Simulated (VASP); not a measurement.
Level of theory: HSE06 screened hybrid, VASP's PBE PAW potentials (set 64) (plane waves; VASP).

VASP ran on this input.

**INCAR**
```
SYSTEM = PtSe2
PREC = Accurate
ENCUT = 300
EDIFF = 1E-6
NELM = 100
ALGO = Normal
LREAL = .FALSE.
LASPH = .TRUE.
ISMEAR = 0
SIGMA = 0.01
GGA = PE
HFSCREEN = 0.2
AEXX = 0.25
LHFCALC = .TRUE.
PRECFOCK = Fast
ISYM = 3
LMAXMIX = 6
LWAVE = .FALSE.
LCHARG = .FALSE.
ISIF = 2
```

### KPOINTS
```
Automatic mesh
0
Gamma
4 4 2
0 0 0
```

**POSCAR**
```
PtSe2
1
    3.7247450000     0.0000000000     0.0000000000
   -1.8623720000     3.2257240000     0.0000000000
    0.0000000000     0.0000000000     5.8317100000
Pt Se
1 2
Direct
  0.0000000000   0.0000000000   0.0000000000
  0.6666670000   0.3333330000   0.7746100000
  0.3333330000   0.6666670000   0.2253900000
```

POTCAR, in this order: Pt Se (PBE.64 set). Program: vasp_std.

Output

**OSZICAR**
```
       N       E                     dE             d eps       ncg     rms          rms(c)
DAV:   1    -0.339227404992E+04   -0.33923E+04   -0.77446E+03   280   0.799E+02
DAV:   2    -0.347566833799E+04   -0.83394E+02   -0.82484E+02   310   0.185E+02
DAV:   3    -0.347817035572E+04   -0.25020E+01   -0.24761E+01   324   0.340E+01
DAV:   4    -0.347818991941E+04   -0.19564E-01   -0.19560E-01   289   0.305E+00
DAV:   5    -0.176991636798E+02    0.34605E+04   -0.15911E+01   247   0.383E+01    0.122E+01
DAV:   6    -0.173640963408E+02    0.33507E+00   -0.84057E-01   254   0.104E+01    0.770E+00
DAV:   7    -0.173614320969E+02    0.26642E-02   -0.31290E-01   275   0.485E+00    0.456E+00
DAV:   8    -0.173200180730E+02    0.41414E-01   -0.52177E-02   261   0.246E+00    0.245E+00
DAV:   9    -0.173149515636E+02    0.50665E-02   -0.19803E-02   282   0.988E-01    0.139E+00
DAV:  10    -0.173120811633E+02    0.28704E-02   -0.39270E-03   282   0.675E-01    0.826E-01
DAV:  11    -0.173114715952E+02    0.60957E-03   -0.82604E-04   289   0.244E-01    0.487E-01
DAV:  12    -0.173112126284E+02    0.25897E-03   -0.20868E-04   282   0.127E-01    0.274E-01
DAV:  13    -0.173111567166E+02    0.55912E-04   -0.67057E-05   282   0.569E-02    0.157E-01
DAV:  14    -0.173111425731E+02    0.14143E-04   -0.13966E-05   275   0.339E-02    0.932E-02
DAV:  15    -0.173111414665E+02    0.11067E-05   -0.56031E-06   289   0.175E-02    0.544E-02
DAV:  16    -0.173111428058E+02   -0.13393E-05   -0.22034E-06   227   0.110E-02    0.314E-02
DAV:  17    -0.173111442596E+02   -0.14538E-05   -0.93071E-07   211   0.695E-03    0.183E-02
DAV:  18    -0.173111452616E+02   -0.10020E-05   -0.32610E-07   190   0.437E-03    0.108E-02
DAV:  19    -0.173111458449E+02   -0.58326E-06   -0.14704E-07   155   0.289E-03
   1 F= -.17311146E+02 E0= -.17311146E+02  d E =-.466009E-56
```

File OUTCAR:
```
------------------------ aborting loop because EDIFF is reached ----------------------------------------
  FORCE on cell =-STRESS in cart. coord.  units (eV):
  Direction    XX          YY          ZZ          XY          YZ          ZX
  --------------------------------------------------------------------------------------
  Total       -1.2150856     -1.2150858     -1.1454693     -0.0000002     -0.0000000      0.0000000
  in kB      -27.7841935    -27.7841971    -26.1923446     -0.0000043     -0.0000000      0.0000000
  external PRESSURE =     -27.2535784 kB  Pullay stress =       0.0000000 kB
  volume of cell :       70.07
      direct lattice vectors                 reciprocal lattice vectors
     3.724745000  0.000000000  0.000000000     0.268474755  0.155003920  0.000000000
    -1.862372000  3.225724000  0.000000000     0.000000000  0.310007924  0.000000000
     0.000000000  0.000000000  5.831710000     0.000000000  0.000000000  0.171476291
 POSITION                                       TOTAL-FORCE (eV/Angst)
 -----------------------------------------------------------------------------------
      0.00000      0.00000      0.00000         0.000000      0.000000      0.000000
      1.86237      1.07524      4.51730        -0.000000      0.000000      0.360858
     -0.00000      2.15048      1.31441        -0.000000      0.000000     -0.360858
 -----------------------------------------------------------------------------------
    total drift:                                0.000000      0.000000     -0.000005
  FREE ENERGIE OF THE ION-ELECTRON SYSTEM (eV)
  ---------------------------------------------------
  free  energy   TOTEN  =       -17.3111458449 eV

  energy  without entropy=      -17.3111458449  energy(sigma->0) =      -17.31114584

  exchange ACFDT corr.  =         0.00000000  see jH, gK, PRB 81, 115126
```
(Selected blocks of OUTCAR.)

**OUTCAR**
```
 val. band max:        4.1398925012   @ k =   0.0000   0.0000   0.0000

 cond. band min:       5.2155723671   @ k =   0.2500   0.2500   0.0000


 Fermi energy:         4.2499220631

 k-point     1 :       0.0000    0.0000    0.0000
  band No.  band energies     occupation
      1     -12.0730      2.00000
      2      -9.7968      2.00000
      3      -2.8641      2.00000
      4      -2.2858      2.00000
      5      -2.2857      2.00000
      6      -0.2090      2.00000
      7      -0.2090      2.00000
      8       1.3573      2.00000
      9       3.4734      2.00000
     10       3.4734      2.00000
     11       4.1399      2.00000
     12       6.8703      0.00000
     13       6.8703      0.00000
     14       9.2080      0.00000
     15       9.5196      0.00000

 k-point     2 :       0.2500   -0.0000    0.0000
  band No.  band energies     occupation
      1     -11.3892      2.00000
      2      -9.9169      2.00000
      3      -2.3593      2.00000
      4      -1.9277      2.00000
      5      -1.8923      2.00000
      6      -1.1334      2.00000
      7      -0.4491      2.00000
      8       0.5950      2.00000
      9       2.1823      2.00000
     10       2.8178      2.00000
     11       3.2740      2.00000
     12       5.9216      0.00000
     13       6.7607      0.00000
     14      10.1440      0.00000
     15      11.5943      0.00000

 k-point     3 :       0.5000   -0.0000    0.0000
  band No.  band energies     occupation
      1     -10.3371      2.00000
      2     -10.2040      2.00000
      3      -3.3427      2.00000
      4      -1.7410      2.00000
      5      -1.2865      2.00000
      6      -0.4304      2.00000
      7       0.2729      2.00000
      8       0.4467      2.00000
      9       1.0594      2.00000
     10       1.2120      2.00000
     11       1.2831      2.00000
     12       6.0964      0.00000
     13       7.0714      0.00000
     14       9.5997      0.00000
     15      10.7828      0.00000
...
```

At this cut-off the stress carries a Pulay error, which pulls relaxed volumes low.  Unless said otherwise, spin-orbit coupling is left out, though it shifts the bands of the heavy elements here.

The structure comes from a computed database's PtSe2 entry; how it stands against other phases isn't given here. The cell was not relaxed at this level. Its c axis of 5.83 Å sets the layers clearly further apart than in real bulk PtSe2, which is a semimetal; the gap here belongs to this stretched cell and the coarse mesh, not to the real crystal. The k-mesh is coarse (spacing up to 0.54 per Å, 2π included), so the numbers may not be converged in it. The run is one of a series of settings (KPOINTS 4×4×2 Γ-centred mesh against the base run), some of them coarse on purpose.
